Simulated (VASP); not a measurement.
# Mg13Cd3Te16 (P1) in VASP: further runs, part 3 of 3

VASP 6.6.1.

### 4 Single point, PBEsol

Input file INCAR:

```
SYSTEM = Mg13Cd3Te16
  PREC = Accurate
  ENCUT = 600
  EDIFF = 1E-6
  ISMEAR = 1
  SIGMA = 0.05
  LREAL = Auto
  LASPH = .True.
  NELM = 120
  ALGO = Normal
  ISIF = 2
  LWAVE = .False.
  LCHARG = .False.
  GGA = PS
  ISYM = 0
  NBANDS = 101
  GGA_COMPAT = .False.
```

Input file KPOINTS:

```
Automatic mesh
0
Gamma
  1 1 1
  0.25 0.25 0.25
```

Input file POSCAR:

```
Mg13Cd3Te16
1.0
   13.3718840000      0.0000000000      0.0000000000
    0.0000000000     13.3718840000      0.0000000000
    0.0000000000      0.0000000000      6.6859420000
Mg Cd Te
13 3 16
Direct
    0.9995340000      0.9993760000      0.9998910000
    0.5009820000      0.9988880000      0.0015500000
    0.2493500000      0.2474880000      0.0011920000
    0.2479140000      0.7489990000      0.0022450000
    0.7497570000      0.2490470000      0.9984200000
    0.7493250000      0.7500300000      0.9974370000
    0.2490430000      0.9982720000      0.4982270000
    0.2496090000      0.5004400000      0.5008320000
    0.7522590000      0.4990900000      0.4973120000
    0.0007720000      0.2517010000      0.5023840000
    0.9992610000      0.7492250000      0.4973330000
    0.5023180000      0.2484260000      0.5000190000
    0.4997940000      0.7480810000      0.5025690000
    0.0005800000      0.4964770000      0.9970560000
    0.5008250000      0.5012750000      0.9972840000
    0.7512660000      0.0006520000      0.5001410000
    0.1257760000      0.1257620000      0.2499320000
    0.1252380000      0.6257610000      0.2582920000
    0.6268630000      0.1230200000      0.2509020000
    0.6235510000      0.6256130000      0.2460030000
    0.3745530000      0.3770900000      0.2535250000
    0.3767550000      0.8737800000      0.2554670000
    0.8730330000      0.3755050000      0.2534330000
    0.8773860000      0.8734050000      0.2441510000
    0.3741780000      0.1246810000      0.7470920000
    0.3743270000      0.6266040000      0.7496390000
    0.8766190000      0.1278060000      0.7494300000
    0.8756560000      0.6246590000      0.7533050000
    0.1269370000      0.3739720000      0.7509870000
    0.1240110000      0.8726110000      0.7502440000
    0.6258670000      0.3752850000      0.7504030000
    0.6273390000      0.8769280000      0.7519180000
```

Potentials or basis: VASP PAW PBE potentials, release 64 (Mg, Cd, Te).

Started as:

```console
$ cat potpaw_PBE.64/Mg/POTCAR potpaw_PBE.64/Cd/POTCAR potpaw_PBE.64/Te/POTCAR > POTCAR
$ mpirun -np 1 vasp_std > vasp.out
```

OUTCAR:

```text
SYSTEM = Mg13Cd3Te16
   PREC = Accurate
   ENCUT = 600
   EDIFF = 1E-6
   ISMEAR = 1
   LREAL = Auto
   LASPH = .True.
   NELM = 120
   ISIF = 2
   GGA = PS
   ISYM = 0

 ion  position               nearest neighbor table
   1  1.000  0.999  1.000-  24 2.86  30 2.90  27 2.91  17 2.92
   2  0.501  0.999  0.002-  32 2.88  19 2.89  22 2.91  25 2.93
   3  0.249  0.247  0.001-  17 2.85  29 2.89  25 2.89  21 2.94
   4  0.248  0.749  0.002-  30 2.88  18 2.89  26 2.90  22 2.94
   5  0.750  0.249  0.998-  27 2.88  31 2.89  19 2.90  23 2.91
   6  0.749  0.750  0.997-  32 2.87  28 2.89  20 2.89  24 2.89
[... 24 lines left out ...]
  31  0.626  0.375  0.750-   5 2.89  15 2.89  12 2.90   9 2.91
  32  0.627  0.877  0.752-   6 2.87   2 2.88  16 2.88  13 2.94

IMPORTANT INFORMATION: All symmetrisations will be switched off!
NOSYMM: (Re-)initialisation of all symmetry stuff for point group C_1.

----------------------------------------------------------------------------------------

                                     Primitive cell

  volume of cell :    1195.4951

  direct lattice vectors                    reciprocal lattice vectors
    13.371884000  0.000000000  0.000000000     0.074783778  0.000000000  0.000000000
     0.000000000 13.371884000  0.000000000     0.000000000  0.074783778  0.000000000
     0.000000000  0.000000000  6.685942000     0.000000000  0.000000000  0.149567555

  length of vectors
    13.371884000 13.371884000  6.685942000     0.074783778  0.074783778  0.149567555

  position of ions in fractional coordinates (direct lattice)
     0.999534000  0.999376000  0.999891000
     0.500982000  0.998888000  0.001550000
     0.249350000  0.247488000  0.001192000
     0.247914000  0.748999000  0.002245000
     0.749757000  0.249047000  0.998420000
     0.749325000  0.750030000  0.997437000
[... 24 lines left out ...]
     0.625867000  0.375285000  0.750403000
     0.627339000  0.876928000  0.751918000

  ion indices of the primitive-cell ions
   primitive index   ion index
                 1           1
                 2           2
                 3           3
                 4           4
                 5           5
                 6           6
[... 24 lines left out ...]
                31          31
                32          32

[... 78 lines left out ...]
   IVDW    =     0    specifies the selected vdW correction
   LEPSILON=     F    determine dielectric tensor
   LRPA    =     F    only Hartree local field effects (RPA)
 non-spin polarized calculation
 Methfessel and Paxton  Order N= 1 SIGMA  =   0.05
  energy-cutoff  :      600.00
  volume of cell :     1195.50
 maximum number of plane-waves:     39884
 NGX is ok and might be reduce to   108
   NGX = 53   NGY = 53   NGZ = 27

 number of electron     158.0000005 magnetization

 Free energy of the ion-electron system (eV)
  ---------------------------------------------------
  ext. energy  EPLUGINS =         0.00000000
  ---------------------------------------------------
  free energy    TOTEN  =      -104.67191412 eV

  energy without entropy =     -104.67671113  energy(sigma->0) =     -104.67351312

 E-fermi :   1.0550     XC(G=0):  -7.7694

 val. band max:        1.0264661338   @ k =  -0.2500  -0.2500   0.2500
 cond. band min:       3.7285760005   @ k =   0.2500   0.2500   0.2500
 fundamental gap:      2.7021098667
 Fermi energy:         1.0549698763

 k-point     1 :       0.2500    0.2500    0.2500
  band No.  band energies     occupation
      1      -8.7987      2.00000
      2      -8.6969      2.00000
      3      -8.6564      2.00000
      4      -8.5860      2.00000
      5      -8.5303      2.00000
      6      -8.5066      2.00000
[... 365 lines left out ...]
     90       4.7717      0.00000
     91       4.8184      0.00000
 [bands above 91 left out]

------------------------ aborting loop because EDIFF is reached ----------------------------------------

  FORCE on cell =-STRESS in cart. coord.  units (eV):
  Direction    XX          YY          ZZ          XY          YZ          ZX
  --------------------------------------------------------------------------------------
  -------------------------------------------------------------------------------------
  Total      -23.5579430    -23.5284604    -23.5188833     -0.3659156     -0.2499156     -0.4777957
  in kB      -31.5718582    -31.5323462    -31.5195112     -0.4903924     -0.3349316     -0.6403317
  external PRESSURE =     -31.5412385 kB  Pullay stress =       0.0000000 kB

 VOLUME and BASIS-vectors are now :
 -----------------------------------------------------------------------------
  energy-cutoff  :      600.00
  volume of cell :     1195.50
      direct lattice vectors                 reciprocal lattice vectors
    13.371884000  0.000000000  0.000000000     0.074783778  0.000000000  0.000000000
     0.000000000 13.371884000  0.000000000     0.000000000  0.074783778  0.000000000
     0.000000000  0.000000000  6.685942000     0.000000000  0.000000000  0.149567555

 POSITION                                       TOTAL-FORCE (eV/Angst)
 -----------------------------------------------------------------------------------
     13.36565     13.36354      6.68521         0.070208      0.050062     -0.049451
      6.69907     13.35701      0.01036        -0.079724      0.031026     -0.014882
      3.33428      3.30938      0.00797         0.139667      0.107418      0.021972
      3.31508     10.01553      0.01501         0.083544      0.034162      0.049592
     10.02566      3.33023      6.67538        -0.004580      0.049232      0.047235
     10.01989     10.02931      6.66881         0.027292     -0.019503      0.040088
[... 24 lines left out ...]
      8.36902      5.01827      5.01715         0.039739     -0.061156     -0.062726
      8.38870     11.72618      5.02728        -0.107174     -0.138027     -0.058613
 -----------------------------------------------------------------------------------
    total drift:                               -0.005569     -0.045979     -0.015856

  FREE ENERGIE OF THE ION-ELECTRON SYSTEM (eV)
  ---------------------------------------------------
  free  energy   TOTEN  =      -104.6719141240 eV

  energy  without entropy=     -104.6767111265  energy(sigma->0) =     -104.67351312
```

OSZICAR:

```text
N       E                     dE             d eps       ncg     rms          rms(c)
DAV:   1     0.813440330422E+03    0.81344E+03   -0.60168E+04   808   0.137E+03
DAV:   2    -0.259553076974E+02   -0.83940E+03   -0.80654E+03   980   0.217E+02
DAV:   3    -0.106579897547E+03   -0.80625E+02   -0.80198E+02   944   0.670E+01
DAV:   4    -0.108698389072E+03   -0.21185E+01   -0.21149E+01  1008   0.116E+01
DAV:   5    -0.108744670484E+03   -0.46281E-01   -0.46268E-01   968   0.187E+00    0.117E+01
DAV:   6    -0.105155763735E+03    0.35889E+01   -0.67410E+00   851   0.783E+00    0.888E+00
DAV:   7    -0.104658614637E+03    0.49715E+00   -0.27401E+00   944   0.336E+00    0.414E+00
DAV:   8    -0.104667382974E+03   -0.87683E-02   -0.12097E-01   944   0.140E+00    0.150E+00
DAV:   9    -0.104670872925E+03   -0.34900E-02   -0.15534E-02   912   0.514E-01    0.316E-01
DAV:  10    -0.104671386852E+03   -0.51393E-03   -0.80071E-03   952   0.289E-01    0.134E-01
DAV:  11    -0.104671662870E+03   -0.27602E-03   -0.78969E-04   896   0.887E-02    0.659E-02
DAV:  12    -0.104671836122E+03   -0.17325E-03   -0.24806E-04   968   0.349E-02    0.287E-02
DAV:  13    -0.104671909681E+03   -0.73560E-04   -0.11763E-04   864   0.280E-02    0.124E-02
DAV:  14    -0.104671911493E+03   -0.18112E-05   -0.49892E-06   968   0.731E-03    0.865E-03
DAV:  15    -0.104671913816E+03   -0.23237E-05   -0.55351E-06   800   0.493E-03    0.389E-03
DAV:  16    -0.104671914124E+03   -0.30769E-06   -0.20447E-07   544   0.158E-03
   1 F= -.10467191E+03 E0= -.10467351E+03  d E =0.479700E-02
```

stdout:

```text
POSCAR found type information on POSCAR MgCdTe
 POSCAR found :  3 types and      32 ions
 scaLAPACK will be used
 -----------------------------------------------------------------------------
|                                                                             |
|                                                                             |
|     You enforced a specific xc type in the INCAR file but a different       |
|     I HOPE YOU KNOW WHAT YOU ARE DOING!                                     |
|                                                                             |
 -----------------------------------------------------------------------------

 LDA part: xc-table for (Slater+PW92), standard interpolation
 POSCAR, INCAR and KPOINTS ok, starting setup
 FFT: planning ... GRIDC
 FFT: planning ... GRID_SOFT
 FFT: planning ... GRID
 WAVECAR not read
 entering main loop
```

Run time: 25 min. Hardware: 1 thread of Intel Xeon 8259CL, shared host; peak memory 1.4 GiB.

Results:

| Item | Value |
| --- | --- |
| Free energy | -104.6719 eV |
| Pressure | -3.2 GPa |
| Largest force | 0.251 eV/Å |
| Band gap on the k mesh | 2.70 eV (least direct gap 2.71 eV) |

Forces in eV/Å, atoms in the order of the input:
```
Mg   0.070  0.050 -0.049
Mg  -0.080  0.031 -0.015
Mg   0.140  0.107  0.022
Mg   0.084  0.034  0.050
Mg  -0.005  0.049  0.047
Mg   0.027 -0.020  0.040
Mg   0.022  0.002  0.050
Mg   0.058  0.011  0.029
Mg  -0.140  0.141  0.086
Mg   0.005 -0.006 -0.083
Mg  -0.027  0.007  0.104
Mg  -0.087  0.084 -0.004
Mg   0.083  0.078 -0.008
Cd   0.013  0.115  0.130
Cd  -0.111 -0.066  0.021
Cd   0.112 -0.070 -0.018
Te  -0.122 -0.084  0.045
Te  -0.027 -0.112 -0.202
Te  -0.087  0.127 -0.088
Te   0.184  0.031  0.168
Te   0.035 -0.166 -0.086
Te  -0.090  0.025 -0.130
Te   0.125 -0.147 -0.111
Te  -0.121  0.043  0.115
Te   0.076 -0.041  0.087
Te  -0.037 -0.037  0.034
Te   0.000 -0.102  0.040
Te  -0.062  0.020 -0.124
Te   0.001 -0.008 -0.025
Te   0.029  0.100 -0.004
Te   0.040 -0.061 -0.063
Te  -0.107 -0.138 -0.059
```

Levels at points of the mesh, in eV from the valence-band top:
```tsv
k point	band 77	band 78	band 79	band 80	band 81	band 82
(0.25, 0.25, 0.25)	-0.10	-0.08	-0.02	2.70	2.87	2.97
```

Caveat: the k points lie up to 0.94 Å⁻¹ apart; the PAW data sets were made with another functional, which shifts forces and pressure a little; spin-orbit coupling is left out, which moves the levels of the heavy elements; a shifted mesh leaves out Γ, where band edges can lie. A k mesh can miss the band edges.

### 5 The runs side by side

| level | smearing | gap on the mesh (eV) | pressure (GPa) | largest force (eV/Å) |
| --- | --- | --- | --- | --- |
| PBEsol | fermi-dirac 0.05 eV | 2.70 | -3.2 | 0.25 |
| revPBE+D3(BJ) | fermi-dirac 0.05 eV | 2.85 | -3.9 | 0.42 |
| PBEsol | methfessel-paxton 0.05 eV | 2.70 | -3.2 | 0.25 |

Alike in all rows: task single point; potentials or basis VASP PAW PBE potentials, release 64 (Mg, Cd, Te); no spin polarisation; cell as given; k mesh 1 × 1 × 1, shifted; cutoff (eV) 600.

Caveats: all runs use coarse meshes; the PAW data sets were made with another functional, which shifts forces and pressure a little; spin-orbit coupling is left out, which moves the levels of the heavy elements; a shifted mesh leaves out Γ, where band edges can lie; three body term missing (at least some runs).

Total energies depend on the potentials used, so only differences within one code and one set of settings carry meaning.
